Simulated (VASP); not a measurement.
**TiNbSbC with LDA: from relaxation to properties**

Wanted: the relaxed cell of TiNbSbC and its properties. The steps: rough relaxation of the start cell, relaxing cell and atoms (LDA), single point with fields (LDA), band structure (LDA), density of states (LDA) and elastic constants (LDA). The cell is invented: it takes the structure of a Materials Project entry for HfNbCN (space group 160 there), with some of its atoms replaced by other elements, volume scaled by an estimate. It may not be a known or stable phase.

Method: LDA; plane waves and PAW (Sb, Nb_sv, Ti_sv, C); invented cell, in VASP 6.6.1.

**1. The starting structure**

Before any relaxation, the start is as follows. The structure is trigonal, space group R3m (No. 160). The conventional cell has a = 3.537 Å, b = 3.537 Å, c = 17.433 Å, α = 90.00°, β = 90.00°, γ = 120.00°. Nearest to Sb lie 3 Ti at 2.52 Å and 3 Nb at 2.54 Å. Nearest to Nb lie 3 C at 2.47 Å and 3 Sb at 2.54 Å. Ti has 3 C at 2.49 Å and 3 Sb at 2.52 Å nearest. Nearest to C lie 3 Nb at 2.47 Å and 3 Ti at 2.49 Å. It derives from HfNbCN. it takes the structure of a Materials Project entry for HfNbCN (space group 160 there), with some of its atoms replaced by other elements, volume scaled by an estimate. Farther neighbours are not listed.

**2. Rough relaxation of the start cell**

The start is only an estimate, so a cheap relaxation brings it near a minimum before any careful run. LDA, the lowest rung, knows the local density alone.

Contents of INCAR:

```
SYSTEM = TiNbSbC
PREC = Normal
ENCUT = 520
EDIFF = 1E-05
NELM = 60
ISMEAR = -1
SIGMA = 0.05
LREAL = .FALSE.
ALGO = Fast
GGA = CA
NBANDS = 23
LORBIT = 11
LWAVE = .FALSE.
LCHARG = .FALSE.
KPAR = 2
IBRION = 2
NSW = 40
ISIF = 3
EDIFFG = -0.04
```

Contents of POSCAR:

```
TiNbSbC
1.0
    1.7685530000      1.0210740000      5.8110460000
   -1.7685530000      1.0210740000      5.8110460000
    0.0000000000     -2.0421490000      5.8110460000
Sb Nb Ti C
1 1 1 1
Direct
    0.7492530000      0.7492530000      0.7492530000
    0.5030270000      0.5030270000      0.5030270000
    0.9982540000      0.9982540000      0.9982540000
    0.2494660000      0.2494660000      0.2494660000
```

Contents of KPOINTS:

```
Automatic mesh
0
Gamma
5 5 5
0 0 0
```

PAW data sets: Sb, Nb_sv, Ti_sv and C (LDA family, release 64).

Launch:

```bash
$ mpirun -np 2 vasp_std
```

Output:

```text
[banner, memory and clock lines left out]
running    2 mpi-ranks, on    1 nodes
 distrk:  each k-point on    1 cores,    2 groups
 distr:  one band on    1 cores,    1 groups

 POSCAR found type information on POSCAR SbNbTiC
 POSCAR found :  4 types and       4 ions
 LDA part: xc-table for (Slater(with rela. corr.)+CA(PZ))
 , standard interpolation
 POSCAR, INCAR and KPOINTS ok, starting setup
 FFT: planning ... GRIDC
 FFT: planning ... GRID_SOFT
 FFT: planning ... GRID
 WAVECAR not read
 entering main loop
       N       E                     dE             d eps       ncg     rms          rms(c)
DAV:   1     0.378348346222E+03    0.37835E+03   -0.16501E+04   874   0.153E+03
DAV:   2     0.792905625012E+00   -0.37756E+03   -0.36510E+03  1044   0.521E+02
DAV:   3    -0.353503809624E+02   -0.36143E+02   -0.35360E+02  1448   0.136E+02
DAV:   4    -0.380658623587E+02   -0.27155E+01   -0.26808E+01  1337   0.335E+01
DAV:   5    -0.381567473580E+02   -0.90885E-01   -0.90441E-01  1379   0.621E+00    0.164E+01
RMM:   6    -0.346944276072E+02    0.34623E+01   -0.31531E+01  1184   0.361E+01    0.109E+01
RMM:   7    -0.333764260403E+02    0.13180E+01   -0.61334E+00  1148   0.200E+01    0.629E+00
RMM:   8    -0.327449177065E+02    0.63151E+00   -0.16892E+00  1272   0.861E+00    0.297E+00
RMM:   9    -0.327809161107E+02   -0.35998E-01   -0.10907E+00  1306   0.423E+00    0.156E+00
RMM:  10    -0.327919796399E+02   -0.11064E-01   -0.28526E-01  1254   0.379E+00    0.104E+00
RMM:  11    -0.328003110947E+02   -0.83315E-02   -0.19880E-01  1314   0.237E+00    0.541E-01
RMM:  12    -0.328041086471E+02   -0.37976E-02   -0.98669E-02  1309   0.172E+00    0.208E-01
RMM:  13    -0.328105464824E+02   -0.64378E-02   -0.73349E-02  1435   0.132E+00    0.206E-01
RMM:  14    -0.328137098760E+02   -0.31634E-02   -0.41313E-02  1265   0.121E+00    0.788E-02
RMM:  15    -0.328170740063E+02   -0.33641E-02   -0.37113E-02  1345   0.105E+00    0.443E-02
RMM:  16    -0.328190822798E+02   -0.20083E-02   -0.22677E-02  1404   0.937E-01    0.678E-02
RMM:  17    -0.328209111768E+02   -0.18289E-02   -0.21844E-02  1275   0.808E-01    0.637E-02
RMM:  18    -0.328222099129E+02   -0.12987E-02   -0.14807E-02  1295   0.747E-01    0.142E-01
RMM:  19    -0.328234283075E+02   -0.12184E-02   -0.14863E-02  1211   0.677E-01    0.101E-01
RMM:  20    -0.328241820795E+02   -0.75377E-03   -0.94034E-03  1169   0.632E-01    0.110E-01
RMM:  21    -0.328250806775E+02   -0.89860E-03   -0.10729E-02  1150   0.583E-01    0.123E-01
RMM:  22    -0.328256333460E+02   -0.55267E-03   -0.68623E-03  1134   0.550E-01    0.153E-01
RMM:  23    -0.328262299970E+02   -0.59665E-03   -0.81047E-03  1172   0.529E-01    0.115E-01
RMM:  24    -0.328265734015E+02   -0.34340E-03   -0.50885E-03  1171   0.504E-01    0.928E-02
RMM:  25    -0.328270567437E+02   -0.48334E-03   -0.64420E-03  1182   0.488E-01    0.515E-02
RMM:  26    -0.328273367876E+02   -0.28004E-03   -0.40195E-03  1106   0.455E-01    0.464E-02
RMM:  27    -0.328277468738E+02   -0.41009E-03   -0.52399E-03  1076   0.423E-01    0.541E-02
RMM:  28    -0.328279760182E+02   -0.22914E-03   -0.33188E-03  1053   0.402E-01    0.695E-02
RMM:  29    -0.328283140341E+02   -0.33802E-03   -0.44516E-03  1059   0.381E-01    0.722E-02
RMM:  30    -0.328284999559E+02   -0.18592E-03   -0.28459E-03  1037   0.370E-01    0.761E-02
[...]
RMM:  49    -0.328311043456E+02   -0.10308E-03   -0.15999E-03   754   0.209E-01    0.509E-02
RMM:  50    -0.328311613756E+02   -0.57030E-04   -0.11274E-03   771   0.206E-01    0.524E-02
RMM:  51    -0.328312557879E+02   -0.94412E-04   -0.14986E-03   867   0.202E-01    0.509E-02
RMM:  52    -0.328313100720E+02   -0.54284E-04   -0.10734E-03   791   0.197E-01    0.528E-02
RMM:  53    -0.328313983782E+02   -0.88306E-04   -0.14058E-03   740   0.191E-01    0.537E-02
RMM:  54    -0.328314503939E+02   -0.52016E-04   -0.10274E-03   729   0.187E-01    0.558E-02
RMM:  55    -0.328315331501E+02   -0.82756E-04   -0.13252E-03   703   0.183E-01    0.576E-02
RMM:  56    -0.328315813142E+02   -0.48164E-04   -0.98718E-04   856   0.181E-01    0.561E-02
RMM:  57    -0.328316582835E+02   -0.76969E-04   -0.12512E-03   752   0.177E-01    0.568E-02
RMM:  58    -0.328317066772E+02   -0.48394E-04   -0.95072E-04   705   0.172E-01    0.589E-02
RMM:  59    -0.328317790569E+02   -0.72380E-04   -0.11847E-03   690   0.169E-01    0.598E-02
RMM:  60    -0.328318260741E+02   -0.47017E-04   -0.91487E-04   659   0.165E-01
|                                                                             |
|           W    W    AA    RRRRR   N    N  II  N    N   GGGG   !!!           |
|           W    W   A  A   R    R  NN   N  II  NN   N  G    G  !!!           |
|           W    W  A    A  R    R  N N  N  II  N N  N  G       !!!           |
|           W WW W  AAAAAA  RRRRR   N  N N  II  N  N N  G  GGG   !            |
|           WW  WW  A    A  R   R   N   NN  II  N   NN  G    G                |
|           W    W  A    A  R    R  N    N  II  N    N   GGGG   !!!           |
|                                                                             |
|     The electronic self-consistency was not achieved in the given           |
|     number of steps (NELM). The forces and other quantities evaluated       |
|     might not be reliable so examine the results carefully. If you find     |
|     spurious results, we suggest increasing NELM, if you were close to      |
|     convergence or switching to a different ALGO or adjusting the           |
|     density mixing parameters otherwise.                                    |
|                                                                             |

   1 F= -.32831826E+02 E0= -.32818489E+02  d E =-.328318E+02
 curvature:   0.00 expect dE= 0.000E+00 dE for cont linesearch  0.000E+00
 trial: gam= 0.00000 g(F)=  0.436E+01 g(S)=  0.341E-01 ort = 0.000E+00 (trialstep = 0.100E+01)
 search vector abs. value=  0.440E+01
 bond charge predicted
       N       E                     dE             d eps       ncg     rms          rms(c)
DAV:   1    -0.221725269203E+02    0.10659E+02   -0.97479E+02  1189   0.396E+02    0.112E+01
RMM:   2    -0.318689350792E+02   -0.96964E+01   -0.10318E+02  1163   0.102E+02    0.593E+00
RMM:   3    -0.349779839803E+02   -0.31090E+01   -0.30512E+01  1373   0.473E+01    0.494E+00
RMM:   4    -0.352704680150E+02   -0.29248E+00   -0.43472E+00  1367   0.166E+01    0.358E+00
RMM:   5    -0.353810754654E+02   -0.11061E+00   -0.15319E+00  1449   0.944E+00    0.235E+00
RMM:   6    -0.354456836128E+02   -0.64608E-01   -0.94468E-01  1402   0.640E+00    0.545E-01
RMM:   7    -0.354942728201E+02   -0.48589E-01   -0.51252E-01  1450   0.495E+00    0.430E-01
RMM:   8    -0.355341273254E+02   -0.39855E-01   -0.39883E-01  1464   0.410E+00    0.284E-01
RMM:   9    -0.355655341436E+02   -0.31407E-01   -0.30878E-01  1475   0.358E+00    0.207E-01
RMM:  10    -0.355907462518E+02   -0.25212E-01   -0.24433E-01  1463   0.317E+00    0.144E-01
RMM:  11    -0.356122523433E+02   -0.21506E-01   -0.21385E-01  1429   0.299E+00    0.111E-01
RMM:  12    -0.356291917941E+02   -0.16939E-01   -0.16675E-01  1439   0.270E+00    0.886E-02
RMM:  13    -0.356444341725E+02   -0.15242E-01   -0.15490E-01  1426   0.254E+00    0.139E-01
RMM:  14    -0.356567894478E+02   -0.12355E-01   -0.12317E-01  1374   0.236E+00    0.200E-01
RMM:  15    -0.356679216743E+02   -0.11132E-01   -0.11560E-01  1365   0.226E+00    0.237E-01
RMM:  16    -0.356769964224E+02   -0.90747E-02   -0.92939E-02  1354   0.213E+00    0.259E-01
RMM:  17    -0.356851324875E+02   -0.81361E-02   -0.87237E-02  1348   0.205E+00    0.262E-01
RMM:  18    -0.356918295705E+02   -0.66971E-02   -0.71213E-02  1372   0.194E+00    0.253E-01
RMM:  19    -0.356979923284E+02   -0.61628E-02   -0.66692E-02  1324   0.180E+00    0.298E-01
RMM:  20    -0.357031290267E+02   -0.51367E-02   -0.55499E-02  1319   0.166E+00    0.320E-01
RMM:  21    -0.357077031268E+02   -0.45741E-02   -0.51537E-02  1313   0.158E+00    0.334E-01
RMM:  22    -0.357116515547E+02   -0.39484E-02   -0.43699E-02  1304   0.148E+00    0.357E-01
RMM:  23    -0.357151602052E+02   -0.35087E-02   -0.40336E-02  1308   0.142E+00    0.380E-01
RMM:  24    -0.357182283067E+02   -0.30681E-02   -0.34918E-02  1297   0.134E+00    0.401E-01
RMM:  25    -0.357209156661E+02   -0.26874E-02   -0.31921E-02  1291   0.128E+00    0.418E-01
RMM:  26    -0.357233314311E+02   -0.24158E-02   -0.28270E-02  1287   0.120E+00    0.437E-01
RMM:  27    -0.357254263127E+02   -0.20949E-02   -0.25553E-02  1279   0.115E+00    0.454E-01
RMM:  28    -0.357273493882E+02   -0.19231E-02   -0.23142E-02  1261   0.109E+00    0.470E-01
RMM:  29    -0.357289906710E+02   -0.16413E-02   -0.20674E-02  1253   0.105E+00    0.484E-01
RMM:  30    -0.357305255388E+02   -0.15349E-02   -0.19140E-02  1261   0.994E-01    0.495E-01
[...]
RMM:  49    -0.357418471703E+02   -0.21704E-03   -0.40210E-03  1100   0.486E-01    0.398E-01
RMM:  50    -0.357421315918E+02   -0.28442E-03   -0.47025E-03  1096   0.471E-01    0.398E-01
RMM:  51    -0.357423211544E+02   -0.18956E-03   -0.35675E-03  1065   0.456E-01    0.400E-01
RMM:  52    -0.357425914137E+02   -0.27026E-03   -0.42191E-03  1055   0.440E-01    0.407E-01
RMM:  53    -0.357427576367E+02   -0.16622E-03   -0.31938E-03  1068   0.427E-01    0.411E-01
RMM:  54    -0.357429878380E+02   -0.23020E-03   -0.38149E-03  1038   0.413E-01    0.414E-01
RMM:  55    -0.357431137301E+02   -0.12589E-03   -0.28756E-03  1030   0.401E-01    0.412E-01
RMM:  56    -0.357432981387E+02   -0.18441E-03   -0.34765E-03  1073   0.391E-01    0.408E-01
RMM:  57    -0.357433400360E+02   -0.41897E-04   -0.26172E-03  1083   0.390E-01    0.383E-01
RMM:  58    -0.357434456647E+02   -0.10563E-03   -0.31976E-03  1080   0.383E-01    0.358E-01
RMM:  59    -0.357434996902E+02   -0.54025E-04   -0.23685E-03  1085   0.371E-01    0.342E-01
RMM:  60    -0.357436590781E+02   -0.15939E-03   -0.29382E-03  1057   0.354E-01
|                                                                             |
|           W    W    AA    RRRRR   N    N  II  N    N   GGGG   !!!           |
|           W    W   A  A   R    R  NN   N  II  NN   N  G    G  !!!           |
|           W    W  A    A  R    R  N N  N  II  N N  N  G       !!!           |
|           W WW W  AAAAAA  RRRRR   N  N N  II  N  N N  G  GGG   !            |
|           WW  WW  A    A  R   R   N   NN  II  N   NN  G    G                |
|           W    W  A    A  R    R  N    N  II  N    N   GGGG   !!!           |
|                                                                             |
|     The electronic self-consistency was not achieved in the given           |
|     number of steps (NELM). The forces and other quantities evaluated       |
|     might not be reliable so examine the results carefully. If you find     |
|     spurious results, we suggest increasing NELM, if you were close to      |
|     convergence or switching to a different ALGO or adjusting the           |
|     density mixing parameters otherwise.                                    |
|                                                                             |

   2 F= -.35743659E+02 E0= -.35733541E+02  d E =-.291183E+01
[...]
|     The electronic self-consistency was not achieved in the given           |
[... from here on, the cycles between the ionic steps are left out ...]
   3 F= -.35997090E+02 E0= -.35990746E+02  d E =-.316526E+01
[...]
|     The electronic self-consistency was not achieved in the given           |
   4 F= -.34869092E+02 E0= -.34859336E+02  d E =0.112800E+01
   5 F= -.36634857E+02 E0= -.36627699E+02  d E =-.637767E+00
[...]
WARNING in EDDRMM: call to ZHEGV failed, returncode =   8  4      9
   6 F= -.37252831E+02 E0= -.37244570E+02  d E =-.617975E+00
   7 F= -.37285801E+02 E0= -.37276047E+02  d E =-.650944E+00
   8 F= -.37286492E+02 E0= -.37276373E+02  d E =-.651635E+00
   9 F= -.37290679E+02 E0= -.37279822E+02  d E =-.418760E-02
  10 F= -.37290788E+02 E0= -.37279967E+02  d E =-.429663E-02
  11 F= -.37290760E+02 E0= -.37280045E+02  d E =0.285670E-04
  12 F= -.37291686E+02 E0= -.37280876E+02  d E =-.897714E-03
 curvature:  -0.37 expect dE=-0.267E-03 dE for cont linesearch -0.244E-06
 trial: gam= 0.18544 g(F)=  0.522E-03 g(S)=  0.199E-03 ort = 0.595E-04 (trialstep = 0.892E+00)
 search vector abs. value=  0.928E-03
 bond charge predicted
       N       E                     dE             d eps       ncg     rms          rms(c)
DAV:   1    -0.372920943332E+02   -0.41685E-03   -0.69003E-02   979   0.316E+00    0.143E-01
RMM:   2    -0.372921769679E+02   -0.82635E-04   -0.50741E-03  1189   0.694E-01    0.966E-02
RMM:   3    -0.372921821782E+02   -0.52104E-05   -0.10570E-03  1239   0.310E-01    0.636E-02
RMM:   4    -0.372921151436E+02    0.67035E-04   -0.33117E-04  1152   0.157E-01    0.278E-02
RMM:   5    -0.372921183743E+02   -0.32306E-05   -0.16426E-04  1096   0.102E-01    0.615E-03
RMM:   6    -0.372921236999E+02   -0.53256E-05   -0.68942E-05   882   0.678E-02
  13 F= -.37292124E+02 E0= -.37281356E+02  d E =-.437610E-03
 trial-energy change:   -0.000438  1 .order   -0.000418   -0.000654   -0.000182
 step:   1.2366(harm=  1.2366)  dis= 0.00538  next Energy=   -37.292139 (dE=-0.453E-03)
 reached required accuracy - stopping structural energy minimisation
```

Run time: 10 min. Hardware: 2 MPI ranks of Intel Xeon 6975P-C (Granite Rapids), shared host; peak memory 0.47 GiB.

Lines that name or quote the potential files are left out of all logs, and their timing lines are given in words.

From OUTCAR (step 2):

```text
ion  position               nearest neighbor table
   1  0.749  0.749  0.749-   3 2.52   3 2.52   3 2.52   2 2.54   2 2.54   2 2.54
   2  0.503  0.503  0.503-   4 2.47   4 2.47   4 2.47   1 2.54   1 2.54   1 2.54
   3  0.998  0.998  0.998-   4 2.49   4 2.49   4 2.49   1 2.52   1 2.52   1 2.52
   4  0.249  0.249  0.249-   2 2.47   2 2.47   2 2.47   3 2.49   3 2.49   3 2.49

  LATTYP: Found a trigonal (rhomboedric) cell.
 ALAT       =     6.1594340196
 COS(alpha) =     0.8351137126

 Subroutine GETGRP returns: Found  6 space group operations
 (whereof  6 operations were pure point group operations)

The static configuration has the point symmetry C_3v.

 Found     19 irreducible k-points:

   k-points           NKPTS =     19   k-points in BZ     NKDIM =     19   number of bands    NBANDS=     23

   dimension x,y,z NGX =    36 NGY =   36 NGZ =   36
   dimension x,y,z NGXF=    72 NGYF=   72 NGZF=   72

   ENCUT  =  520.0 eV  38.22 Ry    6.18 a.u.  11.45 11.45 11.45*2*pi/ulx,y,z

   NELECT =      34.0000    total number of electrons

 k-points in reciprocal lattice and weights: Automatic mesh
   0.00000000  0.00000000  0.00000000       0.008
   0.20000000  0.00000000 -0.00000000       0.048
   0.40000000  0.00000000  0.00000000       0.048
   0.20000000  0.20000000 -0.00000000       0.048
   0.40000000  0.20000000 -0.00000000       0.096
  -0.40000000  0.20000000 -0.00000000       0.096
  -0.20000000  0.20000000  0.00000000       0.048
   0.40000000  0.40000000  0.00000000       0.048
  -0.40000000  0.40000000  0.00000000       0.048
[...]
0.40000000  0.40000000  0.40000000       0.016
  -0.40000000  0.40000000  0.40000000       0.048

 average (electrostatic) potential at core
       1 -82.6124       2 -77.4108       3 -69.7233       4 -47.6372

 E-fermi :  11.0142

 k-point     1 :       0.0000    0.0000    0.0000
  band No.  band energies     occupation
    ...
     12       6.9927      2.00000
     13       6.9927      2.00000
     14       7.6970      2.00000
     15      10.5731      1.99970
     16      10.5731      1.99970
     17      11.5422      0.00005
     18      12.1995      0.00000
     19      12.1995      0.00000
     20      13.4183      0.00000
     21      13.4183      0.00000
    ...

 k-point     2 :       0.2000    0.0000   -0.0000
  band No.  band energies     occupation
    ...
     13       7.2489      2.00000
     14       7.9726      2.00000
     15       9.6551      2.00000
     16      10.2238      2.00000
     17      10.7444      1.99096
     18      11.2003      0.04723
     19      12.3429      0.00000
     20      13.1415      0.00000
     21      13.4299      0.00000
     22      13.7988      0.00000
    ...

 k-point     3 :       0.4000    0.0000    0.0000
  band No.  band energies     occupation
    ...
     12       6.0620      2.00000
     13       7.4417      2.00000
     14       7.5267      2.00000
     15       8.1185      2.00000
     16       8.9184      2.00000
     17      11.0774      0.44068
     18      11.4725      0.00021
     19      12.7000      0.00000
     20      12.9538      0.00000
     21      13.5141      0.00000
    ...

  Total       -0.0223423     -0.0223423      0.0631775     -0.0000000     -0.0000000      0.0000000
  in kB       -0.5964461     -0.5964459      1.6865726     -0.0000000     -0.0000001      0.0000000
  external PRESSURE =       0.1645602 kB  Pullay stress =       0.0000000 kB

  energy-cutoff  :      520.00
  volume of cell :       60.02
      direct lattice vectors                 reciprocal lattice vectors
     1.617879894  0.934082881  6.618882881     0.309046427  0.178428069  0.050360975
    -1.617879894  0.934082881  6.618882881    -0.309046427  0.178428069  0.050360975
     0.000000000 -1.868166809  6.618882904     0.000000000 -0.356856137  0.050360947

 POSITION                                       TOTAL-FORCE (eV/Angst)
 -----------------------------------------------------------------------------------
      0.00000     -0.00000     14.86843         0.000000     -0.000000      0.001937
      0.00000     -0.00000     10.52115         0.000000     -0.000000      0.000976
      0.00000     -0.00000     19.24384        -0.000000      0.000000     -0.017734
      0.00000     -0.00000      5.00820         0.000000     -0.000000      0.014821
 -----------------------------------------------------------------------------------
    total drift:                               -0.000000      0.000000      0.000957

  FREE ENERGIE OF THE ION-ELECTRON SYSTEM (eV)
  ---------------------------------------------------
  free  energy   TOTEN  =       -37.2921236999 eV

  energy  without entropy=      -37.2705877620  energy(sigma->0) =      -37.28135573

 reached required accuracy - stopping structural energy minimisation

 total charge
# of ion       s       p       d       tot
------------------------------------------
    1        1.158   1.324   0.064   2.546
    2        2.175   6.039   2.574  10.788
    3        2.193   6.185   2.068  10.446
    4        0.878   1.551   0.000   2.428
--------------------------------------------------
tot          6.405  15.099   4.706  26.209

[... 3 further parts left out ...]
```

CONTCAR:

```
TiNbSbC
   1.00000000000000
     1.6178798935948706    0.9340828814324510    6.6188828814544483
    -1.6178798935948706    0.9340828814324510    6.6188828814544483
     0.0000000000000000   -1.8681668087805019    6.6188829042766697
  Sb              Nb              Ti              C
     1     1     1     1
Direct
     0.7487884070972892    0.7487884070972892    0.7487884070581453
     0.5298555171488681    0.5298555171488681    0.5298555167157684
     0.9691382598403380    0.9691382598403380    0.9691382603182673
     0.2522178159135119    0.2522178159135119    0.2522178159078260
```

The k-mesh is coarse for a metal. This relaxation is a rough one on cheap settings, only to bring the start near its minimum. The run keeps the 6 symmetry operations of its start, so it cannot find a distortion of lower symmetry.

(Part 1 of 4 ends here.)

[Lines on the potential files, build, host, timing and source positions are cut from VASP's logs without a mark.]

[Logs are printed without paths, hosts, clocks, repeated set-up lines and the standing remarks that a program may print on its own settings, such as how far it seeks lower states.]

[Hosts, paths, dates, database ids (printed as entryN), source tags and the programs' standing remarks are cut or masked in the printed files.]

[A measured line is paired with the nearest computed mode of its activity, which favours agreement.]

[In band tables of VASP the shares of atoms and orbitals are scaled to a sum of 1 inside the atoms' spheres.]
